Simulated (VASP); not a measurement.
Input:

```
CdF2
1.0
    3.88115     0.00000     0.00000
    0.00000     5.48878     0.00000
    0.00000     0.00000    30.79949
F Cd
16 8
Cartesian
  0.00000   1.37219   8.60772
  0.00000   4.11658   8.60772
  1.94058   1.37219  10.54830
  0.00000   1.37219  12.48888
  0.00000   4.11658  12.48888
  1.94058   4.11658  10.54830
  1.94058   1.37219  14.42947
  0.00000   1.37219  16.37002
  0.00000   4.11658  16.37002
  1.94058   4.11658  14.42947
  1.94058   1.37219  18.31060
  0.00000   1.37219  20.25119
  0.00000   4.11658  20.25119
  1.94058   4.11658  18.31060
  1.94058   1.37219  22.19177
  1.94058   4.11658  22.19177
  1.94058   2.74439   8.60772
  0.00000   0.00000  10.54830
  1.94058   2.74439  12.48888
  0.00000   0.00000  14.42947
  1.94058   2.74439  16.37002
  0.00000   0.00000  18.31060
  1.94058   2.74439  20.25119
  0.00000   0.00000  22.19177
```

The numbers are results of PBE GGA, VASP's PBE PAW potentials (set 64) (plane waves; VASP), not measurements. Settings: PREC = Normal, LREAL = Auto, EDIFF = 1E-5, 450 eV cut-off, 5×4×1 Γ-centred mesh, Gaussian smearing of 0.050 eV, potentials F Cd.

At this cut-off the stress carries a Pulay error, which pulls relaxed volumes low.

Problem. The ions are relaxed. Which structure does the run end with?

Solution. 
```
CdF2
1.0
    3.88115     0.00000     0.00000
    0.00000     5.48878     0.00000
    0.00000     0.00000    30.79949
F Cd
16 8
Cartesian
  3.88115   1.44821   8.56251
  3.88115   4.04057   8.56251
  1.94058   1.35121  10.57489
  0.00000   1.36961  12.47735
  0.00000   4.11917  12.47735
  1.94058   4.13757  10.57489
  1.94058   1.37028  14.43830
  3.88115   1.37411  16.36119
  3.88115   4.11466  16.36119
  1.94058   4.11850  14.43830
  1.94058   1.37478  18.32213
  3.88115   1.39318  20.22460
  3.88115   4.09560  20.22460
  1.94058   4.11399  18.32213
  1.94058   1.29618  22.23698
  1.94058   4.19259  22.23698
  1.94058   2.74439   8.75998
  3.88115   0.00000  10.44848
  1.94058   2.74439  12.52637
  3.88115   0.00000  14.41241
  1.94058   2.74439  16.38708
  3.88115   0.00000  18.27312
  1.94058   2.74439  20.35101
  3.88115   0.00000  22.03951
```

Problem. How much energy does the relaxation gain?

Solution. The energy (σ→0) changes by -12.8 meV/atom, in 10 ionic steps.

```csv
step,E(σ→0) (eV),max force (eV/Å),pressure (GPa),volume (Å³)
1,-85.6865,1.099,-2.07,656.11
2,-85.8618,0.562,-1.94,656.11
3,-85.9279,0.486,-1.78,656.11
4,-85.9707,0.251,-1.76,656.11
5,-85.9828,0.158,-1.74,656.11
6,-85.9835,0.173,-1.73,656.11
7,-85.9908,0.085,-1.70,656.11
8,-85.9905,0.167,-1.65,656.11
9,-85.9921,0.104,-1.65,656.11
10,-85.9946,0.024,-1.65,656.11
```

The cell is a thin slab with vacuum, built from CdF2 (fluorite): (110) face.
